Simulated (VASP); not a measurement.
A run of VASP 6.6.1 is set up as follows.

File INCAR:

```
SYSTEM = Fe3Cl
PREC = Accurate
ENCUT = 520
EDIFF = 1E-7
ISMEAR = -1
SIGMA = 0.05
LREAL = .False.
LASPH = .True.
NELM = 120
ALGO = Normal
ISIF = 2
LWAVE = .False.
LCHARG = .False.
ISPIN = 2
MAGMOM = 3 3 3 0
LORBIT = 11
LMAXMIX = 4
GGA = PE
NBANDS = 28
```

The input KPOINTS:

```
Automatic mesh
0
Gamma
  7 7 7
  0 0 0
```

Contents of POSCAR:

```
Fe3Cl
1.0
    0.0000000000      3.4270001000      3.4270001000
    3.4270001000      0.0000000000      3.4270001000
    3.4270001000      3.4270001000      0.0000000000
Fe Cl
3 1
Direct
    0.7500000000      0.7500000000      0.7500000000
    0.2500000000      0.2500000000      0.2500000000
    0.0000000000      0.0000000000      0.0000000000
    0.5000000000      0.5000000000      0.5000000000
```

Potentials or basis: VASP PAW PBE potentials, release 64 (Fe, Cl).

Run with:

```bash
$ cat potpaw_PBE.64/Fe/POTCAR potpaw_PBE.64/Cl/POTCAR > POTCAR
$ mpirun -np 1 vasp_std > vasp.out
```

Task: What does it give for the net moment?

Result: 8.88 μB per cell.

Task: Predict the pressure.

Result: -15.9 GPa.

Task: Predict the site moments.

Result: Fe +3.05, +2.91; Cl +0.06 μB.

Task: What does it give for the band gap on the k mesh?

Result: None (metal or under the smearing width).

Caveat: so large a pressure means that the cell lies far from this level's equilibrium, or that cutoff or potentials fall short; semilocal functionals often make such compounds metallic where correlation or magnetic order opens a gap, which also shifts bond lengths. With open d or f shells a metallic result of PBE can be an artefact of self-interaction; +U or a hybrid may open a gap.

The PBE single point behind this (4 atoms in its input) took 54 s of wall time on one MPI rank of Intel Xeon 6975P-C (Granite Rapids). The host was shared with other jobs.
